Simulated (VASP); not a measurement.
These are HSE06 screened hybrid, VASP's PBE PAW potentials (set 64) (plane waves; VASP) values and carry that method's errors.

Input for VASP

**KPOINTS_OPT**
```
named points and PBE's band edges
7
Reciprocal
  0.000000   0.000000   0.000000 1 ! GAMMA
  0.000000   0.000000   0.500000 1 ! A
  0.333330   0.333330   0.000000 1 ! K
  0.333330   0.333330   0.500000 1 ! H
  0.500000   0.000000   0.000000 1 ! M
  0.500000   0.000000   0.500000 1 ! L
  0.055560   0.000000   0.000000 1 ! near an edge
```

KPOINTS:
```
Automatic mesh
0
Gamma
6 6 2
0 0 0
```

File POSCAR:
```
MgZn2O3
3.048720
  0.9999998629   0.0000000000   0.0000000000
 -0.4999999315   0.8660252369   0.0000000000
  0.0000000000   0.0000000000   2.4408900373
Mg Zn O
1 2 3
Cart
  0.9999998629   0.0000000000   0.0000000000
 -0.0000005000   0.5773504466   1.6324367107
  0.5000004315   0.2886747903   0.8084533266
 -0.0000005000   0.5773504466   0.3906267661
  0.5000004315   0.2886747903   2.0502632712
  0.9999998629   0.0000000000   1.2204450186
```

**INCAR**
```
! general
SYSTEM  =MgZn2O3
PREC    =Accurate
ENCUT   =500
LREAL   =.FALSE.
LASPH   =.TRUE.
ISYM    =3

! electronic loop
EDIFF   =1E-6
NELM    =60
ALGO    =Normal
LMAXMIX =4

! smearing
ISMEAR  =0
SIGMA   =0.05

! functional
GGA     =PE
LHFCALC =.TRUE.
AEXX    =0.25
HFSCREEN=0.2
PRECFOCK=Fast

! ions
ISIF    =2

! output
LWAVE   =.FALSE.
LCHARG  =.FALSE.
```

POTCAR, in this order: Mg Zn O (PBE.64 set). Program: vasp_std. Read from the step before: WAVECAR.

The resulting files:

**OSZICAR**
```
       N       E                     dE             d eps       ncg     rms          rms(c)
DAV:   1    -0.364400772769E+02   -0.36440E+02   -0.18623E+00   850   0.424E+01    0.226E+00
DAV:   2    -0.364461167212E+02   -0.60394E-02   -0.58817E-01   850   0.126E+01    0.838E-01
DAV:   3    -0.364449590437E+02    0.11577E-02   -0.48467E-02   942   0.350E+00    0.456E-01
DAV:   4    -0.364444172905E+02    0.54175E-03   -0.48158E-03   808   0.540E-01    0.261E-01
DAV:   5    -0.364440481226E+02    0.36917E-03   -0.27127E-04  1038   0.216E-01    0.153E-01
DAV:   6    -0.364439297386E+02    0.11838E-03   -0.10782E-04  1008   0.120E-01    0.896E-02
DAV:   7    -0.364438910073E+02    0.38731E-04   -0.23888E-05   958   0.558E-02    0.532E-02
DAV:   8    -0.364438777127E+02    0.13295E-04   -0.68288E-06   814   0.275E-02    0.314E-02
DAV:   9    -0.364438729984E+02    0.47143E-05   -0.17322E-06   516   0.153E-02    0.187E-02
DAV:  10    -0.364438711045E+02    0.18939E-05   -0.97324E-07   402   0.110E-02    0.111E-02
DAV:  11    -0.364438703363E+02    0.76816E-06   -0.39485E-07   392   0.675E-03
   1 F= -.36443870E+02 E0= -.36443870E+02  d E =-.313125E-20
       N       E                     dE             ncg
```

**OUTCAR**
```
------------------------ aborting loop because EDIFF is reached ----------------------------------------
  FORCE on cell =-STRESS in cart. coord.  units (eV):
  Direction    XX          YY          ZZ          XY          YZ          ZX
  --------------------------------------------------------------------------------------
  Total       -2.2861189     -2.2861186     -2.1434903      0.0000000     -0.0000000      0.0000000
  in kB      -61.1474098    -61.1474030    -57.3324872      0.0000000     -0.0000000      0.0000000
  external PRESSURE =     -59.8757667 kB  Pullay stress =       0.0000000 kB
  volume of cell :       59.90
      direct lattice vectors                 reciprocal lattice vectors
     3.048719582  0.000000000  0.000000000     0.328006553  0.189374682  0.000000000
    -1.524359791  2.640268460  0.000000000     0.000000000  0.378749364  0.000000000
     0.000000000  0.000000000  7.441590275     0.000000000  0.000000000  0.134379879
 POSITION                                       TOTAL-FORCE (eV/Angst)
 -----------------------------------------------------------------------------------
      0.00000      0.00000      0.00000         0.000000      0.000000     -0.000000
     -0.00000      1.76018      4.97684        -0.000000      0.000000      0.022207
      1.52436      0.88009      2.46475         0.000000     -0.000000     -0.022207
     -0.00000      1.76018      1.19091         0.000000     -0.000000      0.114281
      1.52436      0.88009      6.25068        -0.000000      0.000000     -0.114281
      0.00000      0.00000      3.72080         0.000000      0.000000     -0.000000
 -----------------------------------------------------------------------------------
    total drift:                               -0.000000      0.000000     -0.000000
  FREE ENERGIE OF THE ION-ELECTRON SYSTEM (eV)
  ---------------------------------------------------
  free  energy   TOTEN  =       -36.4438703363 eV

  energy  without entropy=      -36.4438703363  energy(sigma->0) =      -36.44387034

  exchange ACFDT corr.  =         0.00000000  see jH, gK, PRB 81, 115126
```
(Selected blocks of OUTCAR.)

OUTCAR:
```
 val. band max:        1.3283395214   @ k =   0.0000   0.0000   0.0000

 cond. band min:       4.7661043398   @ k =   0.0000   0.0000   0.0000


 Fermi energy:         1.6448092066

 k-point     1 :       0.0000    0.0000    0.0000
  band No.  band energies     occupation
      1     -18.0938      2.00000
      2     -17.2173      2.00000
      3     -17.0591      2.00000
      4      -5.4455      2.00000
      5      -4.9957      2.00000
      6      -4.9957      2.00000
      7      -4.8059      2.00000
      8      -4.5713      2.00000
      9      -4.5713      2.00000
     10      -4.3049      2.00000
     11      -4.3049      2.00000
     12      -4.1338      2.00000
     13      -4.1338      2.00000
     14      -2.8298      2.00000
     15      -2.6079      2.00000
     16       0.5087      2.00000
     17       0.5087      2.00000
     18       0.5544      2.00000
     19       0.5544      2.00000
     20       0.5705      2.00000
     21       1.3283      2.00000
     22       1.3283      2.00000
     23       4.7661      0.00000
     24       8.6641      0.00000
     25       8.7531      0.00000
     26      13.8029      0.00000

 k-point     2 :       0.1667   -0.0000    0.0000
  band No.  band energies     occupation
      1     -17.8393      2.00000
      2     -17.0902      2.00000
      3     -16.9229      2.00000
      4      -5.2805      2.00000
      5      -5.1497      2.00000
      6      -4.9285      2.00000
      7      -4.6998      2.00000
      8      -4.5937      2.00000
      9      -4.5232      2.00000
     10      -4.4127      2.00000
     11      -4.3218      2.00000
     12      -4.1450      2.00000
     13      -4.1223      2.00000
     14      -2.6721      2.00000
     15      -2.5207      2.00000
     16      -0.7592      2.00000
     17      -0.4933      2.00000
     18       0.0999      2.00000
     19       0.2175      2.00000
     20       0.5789      2.00000
     21       0.8822      2.00000
     22       1.1801      2.00000
...
```

The structure comes from a computed database's MgZn2O3 entry (P-3m1); how it stands against other phases isn't given here. It was relaxed first with PBE, not with HSE06, under which stress and forces remain. The k-mesh is coarse (spacing up to 0.42 per Å, 2π included), so the numbers may not be converged in it.
